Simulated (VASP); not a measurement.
Method: PBE GGA, VASP's PBE PAW potentials (set 64) (plane waves; VASP 6.6.1).

A VASP calculation is set up with these files.

KPOINTS:
```
Automatic mesh
0
Gamma
9 9 9
0 0 0
```

### INCAR
```
SYSTEM = Ni3Al
PREC = Accurate; ENCUT = 500; LREAL = .FALSE.
LASPH = .TRUE.
EDIFF = 1E-6; NELM = 100; ALGO = Normal
LMAXMIX = 4
ISMEAR = 1; SIGMA = 0.1
GGA = PE
MAGMOM = -0.0 0.3 0.3 0.3
ISPIN = 2
IBRION = 2; NSW = 40; ISIF = 3
EDIFFG = -0.02; PSTRESS = 100
LWAVE = .FALSE.; LCHARG = .FALSE.; LORBIT = 10
```

POSCAR:
```
Ni3Al
1
    3.5083283724    -0.0000000000     0.0000000000
    0.0000000000     3.5083283724     0.0000000000
   -0.0000000000    -0.0000000000     3.5083283724
Al Ni
1 3
Direct
  0.0000000000   0.0000000000   0.0000000000
  0.0000000000   0.5000000000   0.5000000000
  0.5000000000   0.0000000000   0.5000000000
  0.5000000000   0.5000000000   0.0000000000
```

POTCAR, in this order: Al Ni (PBE.64 set). Program: vasp_std.

Predict the energy per atom (σ→0), cell moment, band gap (on the k-mesh).

* **energy per atom (σ→0)**: -5.458 eV/atom
* **cell moment**: 0.71 μB
* **band gap (on the k-mesh)**: none (metal, semimetal or under 0.01 eV)

**OSZICAR**
```
...
DAV:  13    -0.218247155715E+02    0.74996E-02   -0.13478E-02  3416   0.180E+00    0.913E-01
DAV:  14    -0.218317909694E+02   -0.70754E-02   -0.99946E-03  3340   0.195E+00    0.692E-02
DAV:  15    -0.218317468096E+02    0.44160E-04   -0.11217E-03  3392   0.423E-01    0.109E-01
DAV:  16    -0.218317686243E+02   -0.21815E-04   -0.35087E-05  2972   0.941E-02    0.115E-01
DAV:  17    -0.218318665362E+02   -0.97912E-04   -0.86557E-05  3400   0.172E-01    0.317E-02
DAV:  18    -0.218318756902E+02   -0.91540E-05   -0.24614E-05  3380   0.680E-02    0.451E-03
DAV:  19    -0.218318760820E+02   -0.39183E-06   -0.12520E-06  1676   0.171E-02
   1 F= -.19136682E+02 E0= -.19136508E+02  d E =-.191367E+02  mag=     0.7065
```

The compound is Ni3Al in the L1_2 structure. It was relaxed first under an external pressure of 10 GPa. F and E0 in the last line of the OSZICAR include the pressure–volume term; the energy per atom above doesn't.
